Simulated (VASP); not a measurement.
Level of theory: PBE GGA with D3 dispersion (Becke-Johnson damping), VASP's PBE PAW potentials (set 64) (plane waves; VASP 6.6.1).

VASP ran on this input.

### INCAR
```
SYSTEM = MoS2, 2 layers
PREC = Normal
ENCUT = 400
EDIFF = 1E-5
NELM = 100
ALGO = Normal
LREAL = .FALSE.
LASPH = .TRUE.
ISMEAR = 0
SIGMA = 0.05
GGA = PE
IVDW = 12
LMAXMIX = 4
LWAVE = .TRUE.
LCHARG = .FALSE.
NELMIN = 4
SYMPREC = 1E-4
IBRION = 2
ISIF = 4
NSW = 60
EDIFFG = -0.03
```

POSCAR:
```
MoS2, 2 layers
1
    3.1600000000     0.0000000000     0.0000000000
   -1.5800000000     2.7366400000     0.0000000000
    0.0000000000     0.0000000000    25.3234000000
Mo S
2 4
Direct
  0.6666670000   0.3333330000   0.3785710000
  0.3333330000   0.6666670000   0.6214290000
  0.3333330000   0.6666670000   0.4412280000
  0.3333330000   0.6666670000   0.3159130000
  0.6666670000   0.3333330000   0.6840870000
  0.6666670000   0.3333330000   0.5587720000
```

KPOINTS:
```
Regular mesh
0
gamma
12 12 1
```

POTCAR, in this order: Mo S (PBE.64 set). Program: vasp_std.

The run wrote:

### OSZICAR
```
...
DAV:  19    -0.435335078894E+02   -0.23169E-04   -0.49195E-06   720   0.954E-03    0.201E-03
DAV:  20    -0.435335144734E+02   -0.65840E-05   -0.10943E-06   658   0.523E-03
   1 F= -.45753120E+02 E0= -.45753120E+02  d E =-.457531E+02
       N       E                     dE             d eps       ncg     rms          rms(c)
DAV:   1    -0.435505566553E+02   -0.17049E-01   -0.18216E+00   890   0.758E+00    0.132E+00
DAV:   2    -0.435489620483E+02    0.15946E-02   -0.13295E-01  1058   0.205E+00    0.591E-01
DAV:   3    -0.435467684721E+02    0.21936E-02   -0.18737E-02  1126   0.862E-01    0.638E-01
DAV:   4    -0.435461707182E+02    0.59775E-03   -0.12434E-03  1158   0.230E-01    0.485E-01
DAV:   5    -0.435452598765E+02    0.91084E-03   -0.52413E-03  1098   0.338E-01    0.613E-02
DAV:   6    -0.435452849645E+02   -0.25088E-04   -0.40263E-04  1128   0.141E-01    0.719E-02
DAV:   7    -0.435453534307E+02   -0.68466E-04   -0.80807E-05  1056   0.431E-02    0.308E-02
DAV:   8    -0.435454188592E+02   -0.65429E-04   -0.11993E-05   724   0.177E-02    0.148E-02
DAV:   9    -0.435454919303E+02   -0.73071E-04   -0.14569E-05   742   0.152E-02    0.559E-03
DAV:  10    -0.435455667147E+02   -0.74784E-04   -0.24329E-05   812   0.180E-02    0.896E-03
DAV:  11    -0.435455703069E+02   -0.35921E-05   -0.98676E-07   586   0.497E-03
   2 F= -.45764525E+02 E0= -.45764525E+02  d E =-.114057E-01
       N       E                     dE             d eps       ncg     rms          rms(c)
DAV:   1    -0.435483559061E+02   -0.27892E-02   -0.15822E-01   872   0.226E+00    0.370E-01
DAV:   2    -0.435481747377E+02    0.18117E-03   -0.12380E-02  1058   0.618E-01    0.180E-01
DAV:   3    -0.435479960126E+02    0.17873E-03   -0.23873E-03  1170   0.298E-01    0.201E-01
DAV:   4    -0.435478970740E+02    0.98939E-04   -0.19522E-04  1140   0.863E-02    0.134E-01
DAV:   5    -0.435478112379E+02    0.85836E-04   -0.54680E-04  1118   0.108E-01    0.195E-02
DAV:   6    -0.435478104981E+02    0.73979E-06   -0.44429E-05   926   0.466E-02
   3 F= -.45766968E+02 E0= -.45766968E+02  d E =-.138486E-01
       N       E                     dE             d eps       ncg     rms          rms(c)
DAV:   1    -0.435480244754E+02   -0.21324E-03   -0.17445E-01   836   0.217E+00    0.435E-01
DAV:   2    -0.435474161886E+02    0.60829E-03   -0.11230E-02   986   0.749E-01    0.247E-01
DAV:   3    -0.435472043073E+02    0.21188E-03   -0.46684E-04  1130   0.165E-01    0.130E-01
DAV:   4    -0.435470049358E+02    0.19937E-03   -0.64385E-04  1064   0.126E-01    0.523E-02
DAV:   5    -0.435469971343E+02    0.78015E-05   -0.85215E-05  1118   0.548E-02
   4 F= -.45768928E+02 E0= -.45768928E+02  d E =-.195946E-02
       N       E                     dE             d eps       ncg     rms          rms(c)
DAV:   1    -0.435486849600E+02   -0.16800E-02   -0.15084E+00   836   0.640E+00    0.130E+00
DAV:   2    -0.435436069048E+02    0.50781E-02   -0.98126E-02   974   0.221E+00    0.768E-01
DAV:   3    -0.435418285287E+02    0.17784E-02   -0.41566E-03  1136   0.490E-01    0.414E-01
DAV:   4    -0.435400981211E+02    0.17304E-02   -0.58442E-03  1060   0.379E-01    0.170E-01
DAV:   5    -0.435400129608E+02    0.85160E-04   -0.70579E-04  1186   0.158E-01    0.114E-01
DAV:   6    -0.435399111050E+02    0.10186E-03   -0.20624E-04  1102   0.778E-02    0.542E-02
DAV:   7    -0.435398757994E+02    0.35306E-04   -0.12644E-04  1138   0.572E-02    0.333E-02
DAV:   8    -0.435398896735E+02   -0.13874E-04   -0.79720E-06   628   0.205E-02    0.171E-02
DAV:   9    -0.435399180504E+02   -0.28377E-04   -0.94932E-06   668   0.136E-02    0.610E-03
DAV:  10    -0.435399505681E+02   -0.32518E-04   -0.60983E-06   600   0.108E-02    0.363E-03
DAV:  11    -0.435399827466E+02   -0.32179E-04   -0.42752E-06   630   0.824E-03    0.606E-03
DAV:  12    -0.435399923862E+02   -0.96396E-05   -0.12618E-06   550   0.462E-03
   5 F= -.45770153E+02 E0= -.45770153E+02  d E =-.318466E-02
       N       E                     dE             d eps       ncg     rms          rms(c)
DAV:   1    -0.435436468292E+02   -0.36641E-02   -0.13689E-01   836   0.192E+00    0.362E-01
DAV:   2    -0.435431206138E+02    0.52622E-03   -0.87702E-03   968   0.663E-01    0.224E-01
DAV:   3    -0.435429491823E+02    0.17143E-03   -0.37067E-04  1136   0.145E-01    0.121E-01
DAV:   4    -0.435427770031E+02    0.17218E-03   -0.54167E-04  1040   0.116E-01    0.472E-02
DAV:   5    -0.435427764979E+02    0.50519E-06   -0.79157E-05  1090   0.525E-02
   6 F= -.45770453E+02 E0= -.45770453E+02  d E =-.348492E-02
       N       E                     dE             d eps       ncg     rms          rms(c)
DAV:   1    -0.435438841006E+02   -0.11071E-02   -0.20714E-02   836   0.749E-01    0.135E-01
DAV:   2    -0.435437642949E+02    0.11981E-03   -0.14536E-03   992   0.268E-01    0.977E-02
DAV:   3    -0.435437404213E+02    0.23874E-04   -0.62205E-05   988   0.601E-02    0.540E-02
DAV:   4    -0.435437226795E+02    0.17742E-04   -0.10836E-04  1060   0.517E-02    0.239E-02
DAV:   5    -0.435437270256E+02   -0.43461E-05   -0.10989E-05   562   0.223E-02
   7 F= -.45770430E+02 E0= -.45770430E+02  d E =-.346202E-02
       N       E                     dE             d eps       ncg     rms          rms(c)
DAV:   1    -0.435435047862E+02    0.21789E-03   -0.16043E-03   848   0.205E-01    0.475E-02
DAV:   2    -0.435435183648E+02   -0.13579E-04   -0.97707E-05   920   0.714E-02    0.214E-02
DAV:   3    -0.435435247376E+02   -0.63728E-05   -0.36978E-06   520   0.155E-02    0.109E-02
DAV:   4    -0.435435378241E+02   -0.13087E-04   -0.53414E-06   572   0.119E-02    0.298E-03
DAV:   5    -0.435435417490E+02   -0.39249E-05   -0.10865E-06   508   0.687E-03
   8 F= -.45770503E+02 E0= -.45770503E+02  d E =-.353459E-02
       N       E                     dE             d eps       ncg     rms          rms(c)
DAV:   1    -0.435432149984E+02    0.32283E-03   -0.28241E-03   848   0.277E-01    0.534E-02
DAV:   2    -0.435432121337E+02    0.28648E-05   -0.18266E-04   998   0.953E-02    0.325E-02
DAV:   3    -0.435432108146E+02    0.13191E-05   -0.64471E-06   508   0.211E-02    0.179E-02
DAV:   4    -0.435432114853E+02   -0.67070E-06   -0.10199E-05   538   0.171E-02
   9 F= -.45770530E+02 E0= -.45770530E+02  d E =-.356211E-02
       N       E                     dE             d eps       ncg     rms          rms(c)
DAV:   1    -0.435430385455E+02    0.17227E-03   -0.70172E-04   866   0.139E-01    0.242E-02
DAV:   2    -0.435430363345E+02    0.22110E-05   -0.42826E-05   872   0.459E-02    0.176E-02
DAV:   3    -0.435430356556E+02    0.67892E-06   -0.17386E-06   490   0.106E-02    0.105E-02
DAV:   4    -0.435430348930E+02    0.76261E-06   -0.34353E-06   508   0.985E-03
  10 F= -.45770533E+02 E0= -.45770533E+02  d E =-.356449E-02
       N       E                     dE             d eps       ncg     rms          rms(c)
DAV:   1    -0.435423359035E+02    0.69975E-03   -0.49769E-02   836   0.121E+00    0.999E-02
DAV:   2    -0.435423263951E+02    0.95084E-05   -0.79606E-04  1148   0.165E-01    0.476E-02
DAV:   3    -0.435423027719E+02    0.23623E-04   -0.70741E-05  1114   0.606E-02    0.276E-02
DAV:   4    -0.435422947257E+02    0.80462E-05   -0.28085E-05   796   0.298E-02
  11 F= -.45770562E+02 E0= -.45770562E+02  d E =-.290764E-04
       N       E                     dE             d eps       ncg     rms          rms(c)
DAV:   1    -0.435426535232E+02   -0.35075E-03   -0.81256E-03   836   0.490E-01    0.356E-02
DAV:   2    -0.435426540914E+02   -0.56817E-06   -0.12610E-04  1140   0.667E-02    0.199E-02
DAV:   3    -0.435426509516E+02    0.31398E-05   -0.82622E-06   688   0.230E-02    0.131E-02
DAV:   4    -0.435426506546E+02    0.29699E-06   -0.55500E-06   556   0.133E-02
  12 F= -.45770607E+02 E0= -.45770607E+02  d E =-.745811E-04
```

### OUTCAR
```
------------------------ aborting loop because EDIFF is reached ----------------------------------------
 Edisp (eV)   -2.22796
  FORCE on cell =-STRESS in cart. coord.  units (eV):
  Direction    XX          YY          ZZ          XY          YZ          ZX
  --------------------------------------------------------------------------------------
  Total      -0.32433    -0.32432    -0.36489     0.00000     0.00000    -0.00000
  in kB      -2.37282    -2.37282    -2.66963     0.00000     0.00000    -0.00000
  external pressure =       -2.47 kB  Pullay stress =        0.00 kB
  volume of cell :      218.99
      direct lattice vectors                 reciprocal lattice vectors
     3.154594687 -0.000000000  0.000000000     0.316997935  0.183018860 -0.000000000
    -1.577297343  2.731958884 -0.000000000    -0.000000000  0.366037720  0.000000000
     0.000000000 -0.000000000 25.410256077    -0.000000000  0.000000000  0.039354188
 POSITION                                       TOTAL-FORCE (eV/Angst)
 -----------------------------------------------------------------------------------
      1.57730      0.91065      9.62281        -0.000000      0.000000     -0.006588
     -0.00000      1.82131     15.78744         0.000000     -0.000000      0.006588
     -0.00000      1.82131     11.18957         0.000000     -0.000000      0.026793
     -0.00000      1.82131      8.05373         0.000000     -0.000000      0.025897
      1.57730      0.91065     17.35653        -0.000000      0.000000     -0.025897
      1.57730      0.91065     14.22069        -0.000000      0.000000     -0.026793
 -----------------------------------------------------------------------------------
    total drift:                               -0.000000     -0.000000      0.000000
  FREE ENERGIE OF THE ION-ELECTRON SYSTEM (eV)
  ---------------------------------------------------
  free  energy   TOTEN  =       -45.7706072750 eV

  energy  without entropy=      -45.7706072750  energy(sigma->0) =      -45.77060728

 reached required accuracy - stopping structural energy minimisation
```
(Selected blocks of OUTCAR.)

CONTCAR:
```
MoS2, 2 layers
   1.00000000000000
     3.1545946869983581   -0.0000000000000000    0.0000000000000000
    -1.5772973434991790    2.7319588835396855   -0.0000000000000000
     0.0000000000000000   -0.0000000000000000   25.4102560770268973
  Mo              S
     2     4
Direct
     0.6666669999999968    0.3333330000000032    0.3786979363646131
     0.3333330000000032    0.6666669999999968    0.6213020636353870
     0.3333330000000032    0.6666669999999968    0.4403563569898854
     0.3333330000000032    0.6666669999999968    0.3169478867657623
     0.6666669999999968    0.3333330000000032    0.6830521132342376
     0.6666669999999968    0.3333330000000032    0.5596436430101144
```

The cell is a sheet with vacuum, built from MoS2 (2H layered). ISIF = 4 held the cell's volume fixed, so the vacuum grew as the sheet shrank in plane: the final c is no property of the sheet, and the in-plane lattice was not relaxed independently of c.
